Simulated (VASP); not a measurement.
**Dy2Ti: relaxation of cell and atoms with PBE**

The system is Dy2Ti.

```
Dy Ti
1.0
     4.50893    0.00000    0.00000
     0.00000    4.50893    0.00000
     0.00000    0.00000    2.97028
Dy Ti
2 1
Direct
  0.00000 0.50000 0.50000
  0.50000 0.00000 0.50000
  0.00000 0.00000 0.00000
```

The cell was built from a structure type or drawn by symmetry, and may not be a known phase.

| Property | Result |
| --- | --- |
| Program | VASP 6.6.1 |
| Task | relaxation of cell and atoms |
| Functional | PBE |
| Potentials or basis | VASP PAW PBE potentials, release 64 (Dy_3, Ti_sv), 4f in core |
| Cutoff | 500 eV |
| k mesh | 4 × 4 × 7 |
| Occupations | gaussian, width 0.2 eV |
| Spin | no spin polarisation |
| Dipole correction | no |
| Mended | yes |
| Further INCAR settings | ALGO = Normal; EDIFF = 1e-07; IBRION = 2; EDIFFG = -0.08; NSW = 36; ISIF = 3 |

| Item | Value |
| --- | --- |
| Relaxed volume | 29.68 Å³/atom |
| Relaxed cell | a = 5.238 Å, b = 5.238 Å, c = 3.246 Å, α = 90.00°, β = 90.00°, γ = 90.00° |
| Space group after relaxing (to 0.1 Å) | P4/mmm (No. 123) |
| Energy gained by relaxing | 680.1 meV/atom |
| Ionic steps | 6 |
| Pressure after relaxing | -0.1 GPa |
| Band gap on the k mesh | zero (bands 15 and 16 overlap by 0.44 eV) |

The path:
```csv
step,energy change (eV),largest force (eV/Å),pressure (GPa),volume (Å³)
1,0.0000,0.0000,28.79,60.39
2,-1.9095,0.0000,-3.53,97.81
3,-2.0141,0.0000,0.07,88.47
4,-2.0143,0.0000,-0.23,89.10
5,-2.0386,0.0000,-0.17,89.07
6,-2.0402,0.0000,-0.14,89.05
```

Final structure:
```xyz
3
Lattice="5.2381 0.0000 0.0000 0.0000 5.2381 0.0000 0.0000 0.0000 3.2456" Properties=species:S:1:pos:R:3 pbc="T T T"
Dy    0.0000    2.6191    1.6228
Dy    2.6191    0.0000    1.6228
Ti    0.0000    0.0000    0.0000
```

Levels at points of the mesh, in eV from the Fermi level:
```
           k point  band 13  band 14  band 15  band 16  band 17  band 18
(0.00, 0.00, 0.00)    -1.64    -1.34    -0.53     0.89     0.89     1.73
(0.50, 0.00, 0.00)    -1.44    -0.70     0.15     0.46     0.50     0.94
(0.50, 0.50, 0.00)    -1.88    -0.81     0.27     0.27     0.36     0.92
```

It took 100 s on 1 thread of AMD EPYC 9R45 96-Core Processor (Zen 5) (shared host), peak memory 0.17 GiB.

Caveat: the electronic state changed during the relaxation; the volume moved by over 15 % at a fixed basis, so the end points are rough; spin-orbit coupling is left out, which moves the levels of the heavy elements; the 4f electrons are frozen in the core, so they carry no moment and show no levels. Spin polarisation is off, so any magnetic state and its effect on volume and gap are missing.
